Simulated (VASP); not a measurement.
# Al2GaP3 (P3m1) in VASP: further runs, part 2 of 2

VASP 6.6.1. Earlier steps stand in the parts before.

## (4) Relaxation of cell and atoms, PBE

This run uses another cell than the first one, of 17.17 Å³/atom, 0.844 times its volume.

Contents of INCAR:

```
PREC     = Normal         # precision mode
ENCUT    = 520            # plane-wave cutoff, eV
EDIFF    = 1E-4           # SCF threshold, eV
ISMEAR   = 0              # smearing method
SIGMA    = 0.15           # smearing width, eV
LREAL    = F              # projectors in reciprocal space
LASPH    = T              # aspherical terms in the spheres
NELM     = 60             # most SCF steps
ALGO     = Fast           # electronic algorithm
ISIF     = 3              # what is computed and relaxed
LWAVE    = F              # write WAVECAR
LCHARG   = F              # write CHGCAR
GGA      = PE             # functional
IBRION   = 2              # ionic algorithm
NSW      = 24             # ionic steps
EDIFFG   = -0.08          # ionic threshold
```

Contents of KPOINTS:

```
regular mesh
0
Gamma
  3 3 4
```

Contents of POSCAR:

```
Al2GaP3
1.0
    2.4805418900     -5.3330257000      0.0000000000
    2.4805418900      5.3330257000      0.0000000000
    0.0000000000      0.0000000000      3.8931082500
Al Ga P
2 1 3
Direct
    0.3405000000      0.6595000000      0.5000000000
    0.6595000000      0.3405000000      0.5000000000
    0.0000000000      0.0000000000      0.0000000000
    0.5000000000      0.5000000000      0.0000000000
    0.1431000100      0.8568999900      0.5000000000
    0.8568999900      0.1431000100      0.5000000000
```

Command:

```
> cat potpaw_PBE.64/Al/POTCAR potpaw_PBE.64/Ga_d/POTCAR potpaw_PBE.64/P/POTCAR > POTCAR
> mpirun -np 1 vasp_std > vasp.out
```

Wall time 2 min (1 thread of Intel Xeon Platinum 8259CL at 2.50GHz (Skylake/Cascade Lake), shared host); peak memory 0.19 GiB.

Results (log left out):

| Property | Result |
| --- | --- |
| Free energy | -27.4454 eV |
| Relaxed volume | 18.60 Å³/atom |
| Relaxed cell | a = 6.114 Å, b = 6.114 Å, c = 3.868 Å, α = 90.00°, β = 90.00°, γ = 129.49° |
| Space group after relaxing (to 0.05 Å) | Cmmm (No. 65) |
| Energy gained by relaxing | 169.1 meV/atom |
| Ionic steps | 13 |
| Pressure after relaxing | 0.0 GPa |
| Largest force after relaxing | 0.052 eV/Å |
| Band gap on the k mesh | none (metal or under the smearing width) |

Forces in eV/Å, atoms in the order of the input:
```
Al   0.000  0.018  0.000
Al   0.000 -0.018  0.000
Ga   0.000  0.000  0.000
P    0.000  0.000  0.000
P    0.000 -0.052  0.000
P    0.000  0.052  0.000
```

Stress tensor (GPa, compression positive):
```
 0.01  0.00  0.00
 0.00 -0.04  0.00
 0.00  0.00  0.06
```

Step by step:
```csv
step,energy change (eV),largest force (eV/Å),pressure (GPa),volume (Å³)
1,0.0000,3.6796,11.51,103.00
2,-0.5030,1.0393,-5.77,122.23
3,-0.8221,0.6091,-0.77,112.92
4,-0.8226,0.6347,-0.53,112.70
5,-0.8226,0.6607,-0.06,112.50
6,-0.9246,0.5178,-0.80,112.86
7,-0.9735,0.2980,-0.91,113.23
8,-1.0057,0.1688,0.07,111.40
9,-1.0087,0.0984,1.20,110.49
10,-1.0088,0.1226,0.61,110.77
11,-1.0088,0.1133,0.61,110.69
12,-1.0145,0.0316,-0.64,111.81
13,-1.0147,0.0523,0.01,111.57
```

Final structure:
```cif
data_structure
_symmetry_space_group_name_H-M 'P 1'
_symmetry_Int_Tables_number 1
_cell_length_a 6.1139
_cell_length_b 6.1139
_cell_length_c 3.8679
_cell_angle_alpha 90.000
_cell_angle_beta 90.000
_cell_angle_gamma 129.493
_cell_volume 111.57
loop_
_atom_site_label
_atom_site_type_symbol
_atom_site_fract_x
_atom_site_fract_y
_atom_site_fract_z
_atom_site_occupancy
Al1 Al 0.36000 0.64000 0.50000 1
Al2 Al 0.64000 0.36000 0.50000 1
Ga1 Ga 0.00000 0.00000 0.00000 1
P1 P 0.50000 0.50000 0.00000 1
P2 P 0.14562 0.85438 0.50000 1
P3 P 0.85438 0.14562 0.50000 1
```

Levels at points of the mesh, in eV from the Fermi level:
```
           k point  band 15  band 16  band 17  band 18  band 19  band 20
(0.00, 0.00, 0.00)    -0.50    -0.35     0.33     0.40     2.17     2.98
(0.00, 0.00, 0.50)    -3.15    -2.57    -1.94    -0.85     2.21     3.07
```

Caveat: the k mesh is coarse (spacing up to 0.47 Å⁻¹), so the values aren't converged; the relaxation stopped at a loose force limit of 0.08 eV/Å, so its end isn't a converged minimum.

## (5) Relaxation of cell and atoms, PBE

This run uses another cell than the first one, of 18.07 Å³/atom, 0.888 times its volume.

INCAR is that of step 4.

Contents of KPOINTS:

```
regular mesh
0
Gamma
  4 4 2
```

Contents of POSCAR:

```
Al2GaP3
1.0
    3.6621489300      0.0000000000      0.0000000000
    0.0000000000      3.6621489300      0.0000000000
    0.0000000000      0.0000000000      8.0829548300
Al Ga P
2 1 3
Direct
    0.0000000000      0.5000000000      0.7365000200
    0.5000000000      0.0000000000      0.2634999800
    0.0000000000      0.0000000000      0.0000000000
    0.5000000000      0.5000000000      0.0000000000
    0.0000000000      0.5000000000      0.3835000100
    0.5000000000      0.0000000000      0.6164999900
```

Potentials or basis: VASP PAW PBE potentials, release 64 (Al, Ga_d, P).

Command:

```
> cat potpaw_PBE.64/Al/POTCAR potpaw_PBE.64/Ga_d/POTCAR potpaw_PBE.64/P/POTCAR > POTCAR
> mpirun -np 1 vasp_std > vasp.out
```

OUTCAR:

```text
PREC = Normal
   ENCUT = 520
   EDIFF = 1E-4
   ISMEAR = 0
   LREAL = F
   LASPH = T
   NELM = 60
   ISIF = 3
   GGA = PE
   IBRION = 2
   NSW = 24
   EDIFFG = -0.08

 ion  position               nearest neighbor table
   1  0.000  0.500  0.737-   6 2.77   6 2.77   6 2.77   6 2.77   4 2.81   4 2.81   3 2.81   3 2.81
                             5 2.85
   2  0.500  0.000  0.263-   5 2.77   5 2.77   5 2.77   5 2.77   4 2.81   3 2.81   3 2.81   4 2.81
                             6 2.85
   3  0.000  0.000  0.000-   4 2.59   4 2.59   4 2.59   4 2.59   2 2.81   2 2.81   1 2.81   1 2.81

   4  0.500  0.500  0.000-   3 2.59   3 2.59   3 2.59   3 2.59   2 2.81   1 2.81   1 2.81   2 2.81

   5  0.000  0.500  0.384-   2 2.77   2 2.77   2 2.77   2 2.77   1 2.85
   6  0.500  0.000  0.616-   1 2.77   1 2.77   1 2.77   1 2.77   2 2.85

  LATTYP: Found a simple tetragonal cell.
 ALAT       =     3.6621489300
 C/A-ratio  =     2.2071616924

  Lattice vectors:

 A1 = (   3.6621489300,   0.0000000000,   0.0000000000)
 A2 = (   0.0000000000,   3.6621489300,   0.0000000000)
 A3 = (   0.0000000000,   0.0000000000,   8.0829548300)

Analysis of symmetry for initial positions (statically):
=====================================================================
 Subroutine PRICEL returns:
[... 172 lines left out ...]

  FORCE on cell =-STRESS in cart. coord.  units (eV):
  Direction    XX          YY          ZZ          XY          YZ          ZX
  --------------------------------------------------------------------------------------
  -------------------------------------------------------------------------------------
  Total       -4.2006424     -4.2006424     -6.2818915      0.0000000      0.0000000      0.0000000
  in kB      -62.0846359    -62.0846359    -92.8450715      0.0000000      0.0000000      0.0000000
  external PRESSURE =     -72.3381144 kB  Pullay stress =       0.0000000 kB
[... 101 lines left out ...]
  FREE ENERGIE OF THE ION-ELECTRON SYSTEM (eV)
  ---------------------------------------------------
  free  energy   TOTEN  =       -25.4049642452 eV

  energy  without entropy=      -25.3609077475  energy(sigma->0) =      -25.38293600

[... ionic steps 4 to 20 ...]

--------------------------------------- Ionic step       21  -------------------------------------------

 number of electron      33.9999995 magnetization

------------------------ aborting loop because EDIFF is reached ----------------------------------------
[... 75 lines left out ...]
--------------------------------------- Ionic step       23  -------------------------------------------

 number of electron      34.0000009 magnetization

 Free energy of the ion-electron system (eV)
  ---------------------------------------------------
  ext. energy  EPLUGINS =         0.00000000
  ---------------------------------------------------
  free energy    TOTEN  =       -26.23958780 eV

  energy without entropy =      -26.21135707  energy(sigma->0) =      -26.22547244

 E-fermi :   6.3432     XC(G=0): -10.1768

 val. band max:        6.3148224272   @ k =   0.2500   0.0000   0.5000
 cond. band min:       6.3757201052   @ k =   0.5000   0.5000   0.0000
 fundamental gap:      0.0608976780
 Fermi energy:         6.3431865215

 k-point     1 :       0.0000    0.0000    0.0000
  band No.  band energies     occupation
      1      -8.4707      2.00000
      2      -8.2810      2.00000
      3      -8.2810      2.00000
      4      -8.2748      2.00000
      5      -8.2616      2.00000
      6      -6.5877      2.00000
[... 310 lines left out ...]
  FREE ENERGIE OF THE ION-ELECTRON SYSTEM (eV)
  ---------------------------------------------------
  free  energy   TOTEN  =       -26.2395878046 eV

  energy  without entropy=      -26.2113570712  energy(sigma->0) =      -26.22547244

 reached required accuracy - stopping structural energy minimisation
```

OSZICAR:

```text
N       E                     dE             d eps       ncg     rms          rms(c)
DAV:   1     0.193413772366E+03    0.19341E+03   -0.15055E+04   512   0.177E+03
DAV:   2    -0.254337528048E+01   -0.19596E+03   -0.18854E+03   574   0.379E+02
DAV:   3    -0.241749535774E+02   -0.21632E+02   -0.20634E+02   639   0.966E+01
[... 175 lines left out ...]
DAV:   1    -0.262492570210E+02   -0.11279E-01   -0.60515E-01   519   0.474E+00    0.579E-01
RMM:   2    -0.262425947318E+02    0.66623E-02   -0.31341E-02   586   0.140E+00    0.302E-01
RMM:   3    -0.262396452256E+02    0.29495E-02   -0.78781E-03   585   0.640E-01    0.927E-02
RMM:   4    -0.262395800725E+02    0.65153E-04   -0.17072E-03   615   0.318E-01    0.568E-02
RMM:   5    -0.262395878046E+02   -0.77321E-05   -0.30797E-04   368   0.166E-01
  23 F= -.26239588E+02 E0= -.26225472E+02  d E =-.640735E-02
```

CONTCAR:

```text
Al2GaP3
   1.00000000000000
     3.5197097399199317    0.0000000000000000   -0.0000000000000000
     0.0000000000000000    3.5197097399199317   -0.0000000000000000
    -0.0000000000000000   -0.0000000000000000    8.7786268822194486
  Al              Ga              P
     2     1     3
Direct
     0.0000000000000000    0.5000000000000000    0.6195267673124186
     0.5000000000000000    0.0000000000000000    0.3804732326875812
     0.0000000000000000    0.0000000000000000    0.0000000000000000
     0.5000000000000000    0.5000000000000000    0.0000000000000000
     0.0000000000000000    0.5000000000000000    0.3360714325131391
     0.5000000000000000    0.0000000000000000    0.6639285674868611

  0.00000000E+00  0.00000000E+00  0.00000000E+00
  0.00000000E+00  0.00000000E+00  0.00000000E+00
  0.00000000E+00  0.00000000E+00  0.00000000E+00
  0.00000000E+00  0.00000000E+00  0.00000000E+00
  0.00000000E+00  0.00000000E+00  0.00000000E+00
  0.00000000E+00  0.00000000E+00  0.00000000E+00
```

Wall time 3.7 min (1 thread of Intel Xeon Platinum 8259CL at 2.50GHz (Skylake/Cascade Lake), shared host); peak memory 0.17 GiB.

Results:

| Property | Result |
| --- | --- |
| Free energy | -26.2396 eV |
| Relaxed volume | 18.13 Å³/atom |
| Relaxed cell | a = 3.520 Å, b = 3.520 Å, c = 8.779 Å, α = 90.00°, β = 90.00°, γ = 90.00° |
| Space group after relaxing (to 0.05 Å) | P-4m2 (No. 115) |
| Energy gained by relaxing | 208.3 meV/atom |
| Ionic steps | 23 |
| Pressure after relaxing | 0.2 GPa |
| Largest force after relaxing | 0.056 eV/Å |
| Band gap on the k mesh | none (metal or under the smearing width) |

Forces in eV/Å, atoms in the order of the input:
```
Al   0.000  0.000 -0.035
Al   0.000  0.000  0.035
Ga   0.000  0.000  0.000
P    0.000  0.000  0.000
P    0.000  0.000  0.056
P    0.000  0.000 -0.056
```

Stress tensor (GPa, compression positive):
```
 0.37  0.00  0.00
 0.00  0.37  0.00
 0.00  0.00 -0.25
```

Step by step:
```tsv
step	energy change (eV)	largest force (eV/Å)	pressure (GPa)	volume (Å³)
1	0.0000	1.0352	-7.23	108.40
2	-0.4128	1.0981	0.90	96.09
3	-0.4152	1.0951	2.46	95.03
4	-0.5698	0.7916	2.58	94.61
5	-0.6166	0.4937	3.63	94.16
6	-0.7215	0.4583	-0.86	99.89
7	-0.7214	0.4440	-2.34	101.20
8	-0.7225	0.4534	-1.16	100.54
9	-0.7988	0.3646	-0.93	100.01
10	-0.8727	0.4736	1.78	98.66
11	-0.9190	0.4621	0.99	100.20
12	-1.0037	0.5135	-0.74	104.86
13	-1.0151	0.5724	-1.37	106.79
14	-1.1029	0.5088	-0.83	106.61
15	-1.2197	0.0951	0.18	106.03
16	-1.2228	0.1134	-0.07	106.16
17	-1.2242	0.0456	0.10	106.12
18	-1.2364	0.0572	0.45	106.29
19	-1.2388	0.0762	0.62	106.38
20	-1.2433	0.1733	-0.38	108.26
21	-1.2434	0.1608	-0.25	108.06
22	-1.2482	0.1064	-0.12	108.42
23	-1.2498	0.0564	0.17	108.75
```

Final structure:
```yaml
crystal:
  lattice:
    - [3.51971, 0.00000, 0.00000]
    - [0.00000, 3.51971, 0.00000]
    - [0.00000, 0.00000, 8.77863]
  atoms:
    - { symbol: Al, position: [0.00000, 0.50000, 0.61953] }
    - { symbol: Al, position: [0.50000, 0.00000, 0.38047] }
    - { symbol: Ga, position: [0.00000, 0.00000, 0.00000] }
    - { symbol: P, position: [0.50000, 0.50000, 0.00000] }
    - { symbol: P, position: [0.00000, 0.50000, 0.33607] }
    - { symbol: P, position: [0.50000, 0.00000, 0.66393] }
```

Caveat: the k mesh is coarse (spacing up to 0.43 Å⁻¹), so the values aren't converged; this functional lacks dispersion, which binds the layers, so the pressure and a relaxed spacing across them are unreliable; the relaxation stopped at a loose force limit of 0.08 eV/Å, so its end isn't a converged minimum.
